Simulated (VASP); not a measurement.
# Nb in VASP: single point with PBE

Aim: the single point of Nb with PBE.

Program: VASP 6.6.1. These are calculated values, not measurements. Logs are shortened: lines on timing, memory, paths and dates and some standing lists are left out, and cuts for length are marked.

## (1) The cell of the first run

The cell holds a slab with vacuum, 22 atoms: a = 4.667 Å, b = 7.192 Å, c = 37.242 Å, α = 90.00°, β = 90.00°, γ = 90.00°.

## (2) Single point, PBE

File INCAR:

```
SYSTEM = Nb
PREC = Accurate ; ENCUT = 520
EDIFF = 1E-6 ; ISMEAR = 1
SIGMA = 0.1 ; LREAL = Auto
LASPH = .True. ; NELM = 100
ALGO = Normal ; ISIF = 2
LWAVE = .False. ; LCHARG = .True.
LDIPOL = .True. ; IDIPOL = 3
DIPOL = 0.5 0.5 0.500 ; GGA = PE
LVHAR = .True. ; LVACPOTAV = .True.
NBANDS = 160 ; KPAR = 4
```

File KPOINTS:

```
regular mesh
0
Gamma
  8 6 1
  0 0 0
```

File POSCAR:

```
Nb
1.0
    4.6669047558      0.0000000000      0.0000000000
    0.0000000000      7.1921832568      0.0000000000
    0.0000000000      0.0000000000     37.2419444844
Nb
22
Direct
    0.5000000000      0.4736842105      0.3490687766
    0.0000000000      0.1578947368      0.3634431788
    0.5000000000      0.8421052632      0.3778175811
    0.0000000000      0.5263157895      0.3921919833
    0.5000000000      0.2105263158      0.4065663855
    0.0000000000      0.8947368421      0.4209407878
    0.5000000000      0.5789473684      0.4353151900
    0.0000000000      0.2631578947      0.4496895922
    0.5000000000      0.9473684211      0.4640639944
    0.0000000000      0.6315789474      0.4784383967
    0.5000000000      0.3157894737      0.4928127989
    0.0000000000      0.0000000000      0.5071872011
    0.5000000000      0.6842105263      0.5215616033
    0.0000000000      0.3684210526      0.5359360056
    0.5000000000      0.0526315789      0.5503104078
    0.0000000000      0.7368421053      0.5646848100
    0.5000000000      0.4210526316      0.5790592122
    0.0000000000      0.1052631579      0.5934336145
    0.5000000000      0.7894736842      0.6078080167
    0.0000000000      0.4736842105      0.6221824189
    0.5000000000      0.1578947368      0.6365568212
    0.0000000000      0.8421052632      0.6509312234
```

Potentials or basis: VASP PAW PBE potentials, release 64 (Nb_sv).

Started as:

```
> cat potpaw_PBE.64/Nb_sv/POTCAR > POTCAR
> mpirun -np 4 vasp_std > vasp.out
```

OUTCAR:

```text
SYSTEM = Nb
   PREC = Accurate
   ENCUT = 520
   EDIFF = 1E-6
   ISMEAR = 1
   LREAL = Auto
   LASPH = .True.
   NELM = 100
   ISIF = 2
   GGA = PE

 ion  position               nearest neighbor table
   1  0.500  0.474  0.349-   5 2.86   4 2.86   4 2.86   3 2.86
   2  0.000  0.158  0.363-   5 2.86   5 2.86   4 2.86   6 2.86
   3  0.500  0.842  0.378-   5 2.86   7 2.86   6 2.86   6 2.86   1 2.86
   4  0.000  0.526  0.392-   8 2.86   7 2.86   7 2.86   6 2.86   1 2.86   1 2.86   2 2.86
   5  0.500  0.211  0.407-   3 2.86   1 2.86   9 2.86   8 2.86   8 2.86   7 2.86   2 2.86   2 2.86

   6  0.000  0.895  0.421-   9 2.86   9 2.86   8 2.86  10 2.86   3 2.86   3 2.86   4 2.86   2 2.86

   7  0.500  0.579  0.435-  11 2.86   9 2.86   3 2.86   4 2.86   4 2.86   5 2.86  10 2.86  10 2.86

   8  0.000  0.263  0.450-   6 2.86  12 2.86   4 2.86   5 2.86   5 2.86  11 2.86  11 2.86  10 2.86

   9  0.500  0.947  0.464-   6 2.86   6 2.86   5 2.86   7 2.86  13 2.86  12 2.86  12 2.86  11 2.86

  10  0.000  0.632  0.478-  13 2.86  13 2.86  12 2.86   6 2.86  14 2.86   7 2.86   7 2.86   8 2.86
[... 11 lines left out ...]
  16  0.000  0.737  0.565-  12 2.86  14 2.86  20 2.86  19 2.86  19 2.86  18 2.86  13 2.86  13 2.86

  17  0.500  0.421  0.579-  14 2.86  14 2.86  13 2.86  15 2.86  20 2.86  20 2.86  19 2.86  21 2.86

  18  0.000  0.105  0.593-  20 2.86  14 2.86  22 2.86  21 2.86  21 2.86  16 2.86  15 2.86  15 2.86

  19  0.500  0.789  0.608-  15 2.86  16 2.86  16 2.86  17 2.86  21 2.86  22 2.86  22 2.86
  20  0.000  0.474  0.622-  18 2.86  16 2.86  17 2.86  17 2.86  22 2.86
  21  0.500  0.158  0.637-  18 2.86  18 2.86  19 2.86  17 2.86
  22  0.000  0.842  0.651-  18 2.86  19 2.86  19 2.86  20 2.86

  LATTYP: Found a simple orthorhombic cell.
 ALAT       =     4.6669047558
 B/A-ratio  =     1.5411035007
 C/A-ratio  =     7.9800095423

  Lattice vectors:

 A1 = (   4.6669047558,   0.0000000000,   0.0000000000)
 A2 = (   0.0000000000,   7.1921832568,   0.0000000000)
 A3 = (   0.0000000000,   0.0000000000,  37.2419444844)

Analysis of symmetry for initial positions (statically):
=====================================================================
 Subroutine PRICEL returns:
 Original cell was already a primitive cell.

 Routine SETGRP: Setting up the symmetry group for a
 simple orthorhombic supercell.

 Subroutine GETGRP returns: Found  4 space group operations
 (whereof  2 operations were pure point group operations)
 out of a pool of  8 trial point group operations.

The static configuration has the point symmetry C_1h.
 The point group associated with its full space group is C_2h.

Analysis of symmetry for dynamics (positions and initial velocities):
=====================================================================
 Subroutine PRICEL returns:
 Original cell was already a primitive cell.

 Routine SETGRP: Setting up the symmetry group for a
 simple orthorhombic supercell.

 Subroutine GETGRP returns: Found  4 space group operations
 (whereof  2 operations were pure point group operations)
 out of a pool of  8 trial point group operations.

The dynamic configuration has the point symmetry C_1h.
 The point group associated with its full space group is C_2h.

 Subroutine INISYM returns: Found  4 space group operations
 (whereof  2 operations are pure point group operations),
 and found     1 'primitive' translations

----------------------------------------------------------------------------------------

                                     Primitive cell

  volume of cell :    1250.0346

  direct lattice vectors                    reciprocal lattice vectors
     4.666904756  0.000000000  0.000000000     0.214274782  0.000000000  0.000000000
     0.000000000  7.192183257  0.000000000     0.000000000  0.139039839  0.000000000
     0.000000000  0.000000000 37.241944484     0.000000000  0.000000000  0.026851444

  length of vectors
     4.666904756  7.192183257 37.241944484     0.214274782  0.139039839  0.026851444

  position of ions in fractional coordinates (direct lattice)
     0.500000000  0.473684210  0.349068777
     0.000000000  0.157894737  0.363443179
     0.500000000  0.842105263  0.377817581
     0.000000000  0.526315790  0.392191983
     0.500000000  0.210526316  0.406566385
     0.000000000  0.894736842  0.420940788
[... 14 lines left out ...]
     0.500000000  0.157894737  0.636556821
     0.000000000  0.842105263  0.650931223

  ion indices of the primitive-cell ions
   primitive index   ion index
                 1           1
                 2           2
                 3           3
                 4           4
                 5           5
                 6           6
[... 14 lines left out ...]
                21          21
                22          22

----------------------------------------------------------------------------------------

 KPOINTS: regular mesh

Automatic generation of k-mesh.
 Grid dimensions read from file:
 generate k-points for:    8    6    1

 Generating k-lattice:

  Cartesian coordinates                     Fractional coordinates (reciprocal lattice)
     0.026784348  0.000000000  0.000000000     0.125000000  0.000000000  0.000000000
     0.000000000  0.023173306  0.000000000     0.000000000  0.166666667  0.000000000
     0.000000000  0.000000000  0.026851444     0.000000000  0.000000000  1.000000000

  Length of vectors
     0.026784348  0.023173306  0.026851444

  Shift w.r.t. Gamma in fractional coordinates (k-lattice)
     0.000000000  0.000000000  0.000000000

 Subroutine IBZKPT returns following result:
 ===========================================

 Found     20 irreducible k-points:

 Following reciprocal coordinates:
            Coordinates               Weight
  0.000000  0.000000  0.000000      1.000000
  0.125000  0.000000  0.000000      2.000000
  0.250000  0.000000  0.000000      2.000000
  0.375000  0.000000  0.000000      2.000000
  0.500000  0.000000  0.000000      1.000000
  0.000000  0.166667  0.000000      2.000000
[... 12 lines left out ...]
  0.375000  0.500000  0.000000      2.000000
  0.500000  0.500000  0.000000      1.000000
   k-points           NKPTS =     20   k-points in BZ     NKDIM =     20   number of bands    NBANDS=    160
   number of dos      NEDOS =    301   number of ions     NIONS =     22
   total plane-waves  NPLWV = 544320
   dimension x,y,z NGX =    36 NGY =   54 NGZ =  280
   dimension x,y,z NGXF=    72 NGYF=  108 NGZF=  560
   ions per type =              22
   NGX,Y,Z   is equivalent  to a cutoff of  12.82, 12.48, 12.50 a.u.
   NGXF,Y,Z  is equivalent  to a cutoff of  25.65, 24.96, 25.00 a.u.
 SYSTEM =  Nb
   PREC   = accura    normal or accurate (medium, high low for compatibility)
   ISTART =      0    job   : 0-new  1-cont  2-samecut
   ICHARG =      2    charge: 1-file 2-atom 10-const
   ISPIN  =      1    spin polarized calculation?
   LNONCOLLINEAR =      F non collinear calculations
   LSORBIT =      F    spin-orbit coupling
   LASPH  =      T    aspherical Exc in radial PAW
   ENCUT  =  520.0 eV  38.22 Ry    6.18 a.u.   8.68 13.37 69.25*2*pi/ulx,y,z
   NELM   =    100;   NELMIN=  2; NELMDL= -5     # of ELM steps
   EDIFF  = 0.1E-05   stopping-criterion for ELM
   LREAL  =      T    real-space projection
   EDIFFG = 0.1E-04   stopping-criterion for IOM
   NSW    =      0    number of steps for IOM
   IBRION =     -1    ionic relax: 0-MD 1-quasi-New 2-CG
   NFREE  =      0    steps in history (QN), initial steepest desc. (CG)
   ISIF   =      2    stress and relaxation
   ISYM   =      2    0-nonsym 1-usesym 2-fastsym
   POTIM  = 0.5000    time-step for ionic-motion
   TEBEG  =    0.0;   TEEND  =   0.0 temperature during run
   PSTRESS=    0.0 pullay stress
   NELECT =     286.0000    total number of electrons
   NUPDOWN=      -1.0000    fix difference up-down
   EMIN   =  10.00;   EMAX   =-10.00  energy-range for DOS
   EFERMI =   0.00;   METHOD = LEGACY
   ISMEAR =     1;   SIGMA  =   0.10  broadening in eV -4-tet -1-fermi 0-gaus
   EFERMI_NEDOS =   21; number of points for ismear=-14 and -15
   IALGO  =     38    algorithm
   IMIX   =      4    mixing-type and parameters
     AMIX     =   0.40;   BMIX     =  1.00
     AMIX_MAG =   1.60;   BMIX_MAG =  1.00
  volume/ion in A,a.u.               =      56.82       383.44
  Fermi-wavevector in a.u.,A,eV,Ry     =   1.001281  1.892148 13.640718  1.002565
  Thomas-Fermi vector in A             =   2.133693
   LORBIT       =      0    0 simple, 1 ext, 2 COOP (PROOUT), +10 PAW based schemes
   GGA     = PE    functional components
   LHFCALC =     F    Hartree Fock is set to
   AEXX    =    0.0000 exact exchange contribution
   IVDW    =     0    specifies the selected vdW correction
   LEPSILON=     F    determine dielectric tensor
   LRPA    =     F    only Hartree local field effects (RPA)
 non-spin polarized calculation
 Methfessel and Paxton  Order N= 1 SIGMA  =   0.10
  energy-cutoff  :      520.00
  volume of cell :     1250.03
 maximum number of plane-waves:     33718
 NGX is ok and might be reduce to    36
   NGX = 17   NGY = 27   NGZ =139

 dipolmoment           0.000000      0.000000      0.000000 electrons x Angstroem

 number of electron     286.0000001 magnetization

 dipolmoment           0.000000      0.000000     -0.000000 electrons x Angstroem

 Free energy of the ion-electron system (eV)
  ---------------------------------------------------
  ext. energy  EPLUGINS =         0.00000000
  ---------------------------------------------------
  free energy    TOTEN  =      -213.79029424 eV

  energy without entropy =     -213.78275105  energy(sigma->0) =     -213.78777984

 E-fermi :   1.3147     XC(G=0):  -4.6455

 val. band max:        1.3119328674   @ k =   0.3750   0.3333   0.0000
 cond. band min:       1.3147850698   @ k =   0.1250   0.3333   0.0000
 fundamental gap:      0.0028522024
 Fermi energy:         1.3147219285

 k-point     1 :       0.0000    0.0000    0.0000
  band No.  band energies     occupation
      1     -53.6493      2.00000
      2     -53.6493      2.00000
      3     -53.5569      2.00000
      4     -53.5569      2.00000
      5     -53.3632      2.00000
      6     -53.3630      2.00000
[... 3149 lines left out ...]
    154       1.9450     -0.00000
    155       2.1744     -0.00000
 [bands above 155 left out]

------------------------ aborting loop because EDIFF is reached ----------------------------------------

  FORCE on cell =-STRESS in cart. coord.  units (eV):
  Direction    XX          YY          ZZ          XY          YZ          ZX
  --------------------------------------------------------------------------------------
  -------------------------------------------------------------------------------------
  Total      -14.4116282    -16.5284617    -10.1114543      0.0000000      1.0731663      0.0000000
  in kB      -18.4714761    -21.1846351    -12.9599156      0.0000000      1.3754841      0.0000000
  external PRESSURE =     -17.5386756 kB  Pullay stress =       0.0000000 kB

 VOLUME and BASIS-vectors are now :
 -----------------------------------------------------------------------------
  energy-cutoff  :      520.00
  volume of cell :     1250.03
      direct lattice vectors                 reciprocal lattice vectors
     4.666904756  0.000000000  0.000000000     0.214274782  0.000000000  0.000000000
     0.000000000  7.192183257  0.000000000     0.000000000  0.139039839  0.000000000
     0.000000000  0.000000000 37.241944484     0.000000000  0.000000000  0.026851444

 POSITION                                       TOTAL-FORCE (eV/Angst)
 -----------------------------------------------------------------------------------
      2.33345      3.40682     13.00000         0.000000     -0.299079      1.713827
      0.00000      1.13561     13.53533         0.000000      0.419106      0.920770
      2.33345      6.05658     14.07066         0.000000     -0.308792      0.292895
      0.00000      3.78536     14.60599         0.000000      0.073135     -0.900699
      2.33345      1.51414     15.14132         0.000000      0.129020     -0.941238
      0.00000      6.43511     15.67665         0.000000      0.085589     -0.468264
[... 14 lines left out ...]
      2.33345      1.13561     23.70661         0.000000     -0.419106     -0.920770
      0.00000      6.05658     24.24194         0.000000      0.299079     -1.713827
 -----------------------------------------------------------------------------------
    total drift:                                0.000000      0.000020     -0.000018

  FREE ENERGIE OF THE ION-ELECTRON SYSTEM (eV)
  ---------------------------------------------------
  free  energy   TOTEN  =      -213.7902942438 eV

  energy  without entropy=     -213.7827510471  energy(sigma->0) =     -213.78777984

 vacuum level on the upper side and lower side of the slab         4.729         4.729
```

Wall time 56 min (4 MPI ranks of Intel Xeon 6975P-C (Granite Rapids), shared host); peak memory 2.7 GiB.

What came out:

```yaml
Free_energy: -213.7903 eV
Largest_force: 1.740 eV/Å
Band_gap_on_the_k_mesh: zero (band 143 reaches 1.42 eV, above the bottom of band 144 at 1.11 eV)
```

Forces in eV/Å, atoms in the order of the input:
```
Nb   0.000 -0.299  1.714
Nb   0.000  0.419  0.921
Nb   0.000 -0.309  0.293
Nb   0.000  0.073 -0.901
Nb   0.000  0.129 -0.941
Nb   0.000  0.086 -0.468
Nb   0.000 -0.062 -0.702
Nb   0.000 -0.201 -0.261
Nb   0.000 -0.075 -0.305
Nb   0.000  0.102  0.137
Nb   0.000 -0.056  0.032
Nb   0.000  0.056 -0.032
Nb   0.000 -0.102 -0.137
Nb   0.000  0.075  0.305
Nb   0.000  0.201  0.261
Nb   0.000  0.062  0.702
Nb   0.000 -0.086  0.468
Nb   0.000 -0.129  0.941
Nb   0.000 -0.073  0.901
Nb   0.000  0.309 -0.293
Nb   0.000 -0.419 -0.921
Nb   0.000  0.299 -1.714
```

Levels at points of the mesh, in eV from the Fermi level:
| k point | band 141 | band 142 | band 143 | band 144 | band 145 | band 146 |
| --- | --- | --- | --- | --- | --- | --- |
| (0.00, 0.00, 0.00) | -0.02 | -0.02 | 0.10 | 0.17 | 0.21 | 0.23 |
| (0.50, 0.00, 0.00) | -0.16 | -0.16 | -0.02 | -0.02 | 0.18 | 0.18 |
| (0.00, 0.50, 0.00) | -0.31 | -0.27 | -0.25 | -0.21 | -0.12 | 0.02 |
| (0.50, 0.50, 0.00) | -0.13 | -0.13 | -0.08 | -0.08 | 0.08 | 0.08 |
